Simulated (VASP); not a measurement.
Method: AM05 GGA, VASP's PBE PAW potentials (set 64) (plane waves; VASP).

The input files of a VASP run:

KPOINTS:
```
k-points along high-symmetry lines
10
Line-mode
Reciprocal
  0.000000   0.000000   0.000000 ! GAMMA
  0.000000   0.500000   0.000000 ! M

  0.000000   0.500000   0.000000 ! M
 -0.333333   0.666667   0.000000 ! K

 -0.333333   0.666667   0.000000 ! K
  0.000000   0.000000   0.000000 ! GAMMA

  0.000000   0.000000   0.000000 ! GAMMA
  0.000000   0.000000   0.500000 ! A

  0.000000   0.000000   0.500000 ! A
  0.000000   0.500000   0.500000 ! L

  0.000000   0.500000   0.500000 ! L
 -0.333333   0.666667   0.500000 ! H

 -0.333333   0.666667   0.500000 ! H
  0.000000   0.000000   0.500000 ! A

  0.000000   0.500000   0.500000 ! L
  0.000000   0.500000   0.000000 ! M

 -0.333333   0.666667   0.500000 ! H
 -0.333333   0.666667   0.000000 ! K
```

**INCAR**
```
! general
SYSTEM =Os
PREC   =Accurate
ENCUT  =520
LREAL  =.FALSE.
LASPH  =.TRUE.
ICHARG =11

! electronic loop
EDIFF  =1E-7
NELM   =100
ALGO   =Normal
LMAXMIX=6

! smearing
ISMEAR =0
SIGMA  =0.05

! functional
GGA    =AM

! output
LWAVE  =.FALSE.
LCHARG =.FALSE.
LORBIT =11
```

**POSCAR**
```
Os
8.5922190
  0.1584818686  -0.2744986079   0.0000000000
  0.1584818686   0.2744986079   0.0000000000
  0.0000000000   0.0000000000   0.4999999977
Os
2
direct
  0.3333330000   0.6666670000   0.2500000000
  0.6666670000   0.3333330000   0.7500000000
```

POTCAR, in this order: Os (PBE.64 set). Program: vasp_std. Read from the step before: CHGCAR.

The resulting files:

OUTCAR:
```
 ion  position               nearest neighbor table
   1  0.333  0.667  0.250-   2 2.66   2 2.66   2 2.66   2 2.66   2 2.66   2 2.66
   2  0.667  0.333  0.750-   1 2.66   1 2.66   1 2.66   1 2.66   1 2.66   1 2.66
  LATTYP: Found a hexagonal cell.
 ALAT       =     2.7234215429
 C/A-ratio  =     1.5774676863
 Subroutine PRICEL returns:
 Original cell was already a primitive cell.
 Subroutine GETGRP returns: Found 24 space group operations
The static configuration has the point symmetry D_3d.
 The point group associated with its full space group is D_6h.
The dynamic configuration has the point symmetry D_3d.
 Subroutine INISYM returns: Found 24 space group operations
   k-points           NKPTS =     90   k-points in BZ     NKDIM =     90   number of bands    NBANDS=     12
   number of dos      NEDOS =    301   number of ions     NIONS =      2
   total plane-waves  NPLWV =  12800
   dimension x,y,z NGX =    20 NGY =   20 NGZ =   32
   dimension x,y,z NGXF=    40 NGYF=   40 NGZF=   64
   ions per type =               2
   PREC   = accura    normal or accurate (medium, high low for compatibility)
   ISTART =      0    job   : 0-new  1-cont  2-samecut
   ICHARG =     11    charge: 1-file 2-atom 10-const
   ISPIN  =      1    spin polarized calculation?
   LNONCOLLINEAR =      F non collinear calculations
   LSORBIT =      F    spin-orbit coupling
   INIWAV =      1    electr: 0-lowe 1-rand  2-diag
   ENCUT  =  520.0 eV  38.22 Ry    6.18 a.u.   5.06  5.06  7.99*2*pi/ulx,y,z
   NELM   =    100;   NELMIN=  2; NELMDL= -5     # of ELM steps
   EDIFF  = 0.1E-06   stopping-criterion for ELM
   LREAL  =      F    real-space projection
   NLSPLINE    = F    spline interpolate recip. space projectors
   LMAXMIX     =    6 max onsite mixed and CHGCAR
   VOSKOWN=      0    Vosko Wilk Nusair interpolation
   EDIFFG = 0.1E-05   stopping-criterion for IOM
   NSW    =      0    number of steps for IOM
   NBLOCK =      1;   KBLOCK =      1    inner block; outer block
   IBRION =     -1    ionic relax: 0-MD 1-quasi-New 2-CG
   NFREE  =      0    steps in history (QN), initial steepest desc. (CG)
   ISIF   =      2    stress and relaxation
   ISYM   =      2    0-nonsym 1-usesym 2-fastsym
...
```

### OSZICAR
```
       N       E                     dE             d eps       ncg     rms          rms(c)
DAV:   1     0.108765323898E+03    0.10877E+03   -0.77530E+03  2160   0.128E+03
DAV:   2    -0.160646113872E+02   -0.12483E+03   -0.11273E+03  2252   0.406E+02
DAV:   3    -0.239586055565E+02   -0.78940E+01   -0.72123E+01  2656   0.813E+01
DAV:   4    -0.241660174210E+02   -0.20741E+00   -0.20596E+00  2288   0.135E+01
DAV:   5    -0.241683055042E+02   -0.22881E-02   -0.22878E-02  2504   0.120E+00
DAV:   6    -0.241683596928E+02   -0.54189E-04   -0.54189E-04  2480   0.156E-01
DAV:   7    -0.241683612044E+02   -0.15117E-05   -0.15113E-05  2612   0.212E-02
DAV:   8    -0.241683612623E+02   -0.57911E-07   -0.58020E-07  2092   0.341E-03
   1 F= -.24168361E+02 E0= -.24168179E+02  d E =-.363847E-03
```

OUTCAR:
```
 val. band max:        9.4640784913   @ k =  -0.0000   0.0000   0.0000

 cond. band min:       9.5737149535   @ k =   0.0000   0.2778   0.0000



 k-point     1 :       0.0000    0.0000    0.0000
  band No.  band energies     occupation
      1      -1.6452      2.00000
      2       1.5238      2.00000
      3       6.3450      2.00000
      4       6.3450      2.00000
      5       6.6294      2.00000
      6       7.2148      2.00000
      7       7.2148      2.00000
      8       7.8708      2.00000
      9       7.8708      2.00000
     10       9.4641      1.92437
     11      11.2000      0.00000
     12      11.2000      0.00000

 k-point     2 :       0.0000    0.0556    0.0000
  band No.  band energies     occupation
      1      -1.5179      2.00000
      2       1.6374      2.00000
      3       6.0552      2.00000
      4       6.4574      2.00000
      5       6.8828      2.00000
      6       7.1369      2.00000
      7       7.3198      2.00000
      8       7.7160      2.00000
      9       7.7778      2.00000
     10       8.8595      2.00000
     11      11.2659      0.00000
     12      11.9921      0.00000

 k-point     3 :       0.0000    0.1111    0.0000
  band No.  band energies     occupation
      1      -1.1464      2.00000
      2       1.9555      2.00000
      3       5.6214      2.00000
      4       6.7906      2.00000
      5       6.8984      2.00000
      6       7.0932      2.00000
      7       7.2855      2.00000
      8       7.5316      2.00000
      9       7.6301      2.00000
     10       8.2178      2.00000
     11      11.4331      0.00000
     12      13.3632      0.00000

 k-point     4 :       0.0000    0.1667    0.0000
  band No.  band energies     occupation
      1      -0.5649      2.00000
      2       2.3935      2.00000
      3       5.2081      2.00000
      4       6.1435      2.00000
      5       6.6243      2.00000
      6       7.2002      2.00000
      7       7.3311      2.00000
...
```

The density is held fixed in this step, so its total energy and stress have no physical meaning. The Fermi level and occupations come from the k-points of the path alone, not from a full mesh. Os is a metal: the band edges printed above both belong to the partly filled band 10 and don't bound a gap. Unless said otherwise, spin-orbit coupling is left out, though it shifts the bands of the heavy elements here.

The compound is Os in the hcp structure. It was relaxed first.
